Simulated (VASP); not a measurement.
```yaml
crystal:
  lattice:
    - [2.76161, 1.59442, 4.86240]
    - [-2.76161, 1.59442, 4.86240]
    - [0.00000, -3.18883, 4.86240]
  atoms:
    - { symbol: Dy, position: [0.36269, 0.36269, 0.36269] }
    - { symbol: Dy, position: [0.63731, 0.63731, 0.63731] }
    - { symbol: O, position: [0.22619, 0.55169, 0.96401] }
    - { symbol: O, position: [0.96401, 0.22619, 0.55169] }
    - { symbol: O, position: [0.55169, 0.96401, 0.22619] }
    - { symbol: O, position: [0.77381, 0.44831, 0.03599] }
    - { symbol: O, position: [0.03599, 0.77381, 0.44831] }
    - { symbol: O, position: [0.44831, 0.03599, 0.77381] }
    - { symbol: Sc, position: [0.14738, 0.14738, 0.14738] }
    - { symbol: Sc, position: [0.85262, 0.85262, 0.85262] }
```

These are PBEsol GGA, VASP's PBE PAW potentials (set 64) (plane waves; VASP) values and carry that method's errors. Run with 520 eV cut-off, 6×6×6 Γ-centred mesh, tetrahedra with Blöchl corrections, potentials Dy_3 O Sc_sv.

The 4f electrons are frozen in the core of the lanthanide potential, so 4f levels, which can set the real gap, and their magnetism are missing.

Question: Tabulate the total density of states (states/eV per cell) against energy (eV; zero at the valence-band maximum or, without a gap, the Fermi level).

Answer: 
```
E (eV) | DOS (states/eV)
    -9.90 |  0.00
    -9.21 |  0.00
    -8.40 |  0.00
    -7.71 |  0.00
    -6.91 |  0.00
    -6.22 |  0.00
    -5.41 |  0.00
    -4.72 |  0.00
    -3.92 |  0.00
    -3.23 | ##################### 8.74
    -2.43 | ############################## 12.6
    -1.74 | ###################### 9.24
    -0.93 | ###################### 9.29
    -0.24 | ############################## 12.6
     0.45 |  0.00
     1.25 |  0.00
     1.94 |  0.00
     2.75 |  0.00
     3.44 |  0.00
     4.24 |  0.00
     4.93 | ########## 4.16
```
Peaks above 12.6 states/eV are cut off at that value. The table stops at 4.93 eV because the run held too few empty bands to give the density of states higher up.

Within 2 eV below the valence-band maximum the largest weight inside VASP's projection spheres is O p.

The structure was generated: DyScO3 was put into the ilmenite type (R-3), which need not be its known phase. It was relaxed first.
